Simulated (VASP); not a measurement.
Computed with revPBE GGA, VASP's PBE PAW potentials (set 64) (plane waves; VASP).

A VASP calculation is set up with these files.

**INCAR**
```
! general
SYSTEM =ZrSe2
PREC   =Accurate
ENCUT  =300   ! plane-wave cut-off (eV)
LREAL  =.FALSE.   ! projection in real space or not
LASPH  =.TRUE.

! electronic loop
EDIFF  =1E-6
NELM   =100   ! most electronic steps
ALGO   =Normal
LMAXMIX=4

! smearing
ISMEAR =0   ! Gaussian
SIGMA  =0.01   ! width (eV)

! functional
GGA    =RE   ! revPBE

! ions
ISIF   =2

! output
LWAVE  =.FALSE.
LCHARG =.FALSE.
```

**KPOINTS**
```
Automatic mesh
0
Gamma
7 7 1
0 0 0
```

File POSCAR:
```
ZrSe2
1
    3.7707520000     0.0000000000     0.0000000000
   -1.8853760000     3.2655670000     0.0000000000
    0.0000000000     0.0000000000    19.1247000000
Zr Se
1 2
Direct
  0.0000000000   0.0000000000   0.4999970000
  0.6666670000   0.3333330000   0.4183070000
  0.3333330000   0.6666670000   0.5816930000
```

POTCAR, in this order: Zr_sv Se (PBE.64 set). Program: vasp_std.

The run wrote:

File OSZICAR:
```
       N       E                     dE             d eps       ncg     rms          rms(c)
DAV:   1     0.112715345940E+03    0.11272E+03   -0.87867E+03   336   0.761E+02
DAV:   2    -0.787364828706E+01   -0.12059E+03   -0.11862E+03   336   0.200E+02
DAV:   3    -0.200935570874E+02   -0.12220E+02   -0.12119E+02   496   0.549E+01
DAV:   4    -0.202973869834E+02   -0.20383E+00   -0.20374E+00   352   0.705E+00
DAV:   5    -0.203053880843E+02   -0.80011E-02   -0.80008E-02   440   0.103E+00    0.137E+01
DAV:   6    -0.187753558079E+02    0.15300E+01   -0.71078E+00   296   0.141E+01    0.565E+00
DAV:   7    -0.187181095474E+02    0.57246E-01   -0.53529E-01   360   0.431E+00    0.212E+00
DAV:   8    -0.187214234402E+02   -0.33139E-02   -0.75983E-02   360   0.167E+00    0.496E-01
DAV:   9    -0.187200594890E+02    0.13640E-02   -0.69734E-03   360   0.644E-01    0.190E-01
DAV:  10    -0.187187589945E+02    0.13005E-02   -0.16633E-03   400   0.257E-01    0.834E-02
DAV:  11    -0.187183968984E+02    0.36210E-03   -0.11902E-04   336   0.616E-02    0.332E-02
DAV:  12    -0.187176731212E+02    0.72378E-03   -0.66025E-04   368   0.101E-01    0.250E-02
DAV:  13    -0.187177364014E+02   -0.63280E-04   -0.79396E-05   304   0.485E-02    0.154E-02
DAV:  14    -0.187177638094E+02   -0.27408E-04   -0.21770E-05   320   0.224E-02    0.120E-02
DAV:  15    -0.187178024711E+02   -0.38662E-04   -0.14903E-05   360   0.185E-02    0.294E-03
DAV:  16    -0.187178078509E+02   -0.53798E-05   -0.17574E-06   320   0.470E-03    0.337E-03
DAV:  17    -0.187178383408E+02   -0.30490E-04   -0.18553E-06   272   0.459E-03    0.722E-04
DAV:  18    -0.187178643089E+02   -0.25968E-04   -0.24055E-06   304   0.415E-03    0.755E-04
DAV:  19    -0.187178749565E+02   -0.10648E-04   -0.61539E-07   288   0.224E-03    0.603E-04
DAV:  20    -0.187178786960E+02   -0.37395E-05   -0.19432E-07   272   0.134E-03    0.150E-04
DAV:  21    -0.187178798655E+02   -0.11695E-05   -0.81179E-08   264   0.794E-04    0.138E-04
DAV:  22    -0.187178800493E+02   -0.18378E-06   -0.97832E-09   232   0.347E-04
   1 F= -.18717880E+02 E0= -.18717880E+02  d E =-.161009E-37
```

File OUTCAR:
```
------------------------ aborting loop because EDIFF is reached ----------------------------------------
  FORCE on cell =-STRESS in cart. coord.  units (eV):
  Direction    XX          YY          ZZ          XY          YZ          ZX
  --------------------------------------------------------------------------------------
  Total        1.7516649      1.7516649      1.3981070      0.0000000      0.0000000     -0.0000000
  in kB       11.9173698     11.9173696      9.5119549      0.0000000      0.0000000     -0.0000000
  external PRESSURE =      11.1155648 kB  Pullay stress =       0.0000000 kB
  volume of cell :      235.49
      direct lattice vectors                 reciprocal lattice vectors
     3.770752000  0.000000000  0.000000000     0.265199090  0.153112767  0.000000000
    -1.885376000  3.265567000  0.000000000     0.000000000  0.306225534  0.000000000
     0.000000000  0.000000000 19.124700000     0.000000000  0.000000000  0.052288402
  FREE ENERGIE OF THE ION-ELECTRON SYSTEM (eV)
  ---------------------------------------------------
  free  energy   TOTEN  =       -18.7178800493 eV

  energy  without entropy=      -18.7178800493  energy(sigma->0) =      -18.71788005
```
(Selected blocks of OUTCAR.)

At this cut-off the stress carries a Pulay error, which pulls relaxed volumes low. The cell holds a wide vacuum, so values per volume refer to the whole cell.

The cell is a sheet with vacuum, built from a database entry that may be metastable or hypothetical.
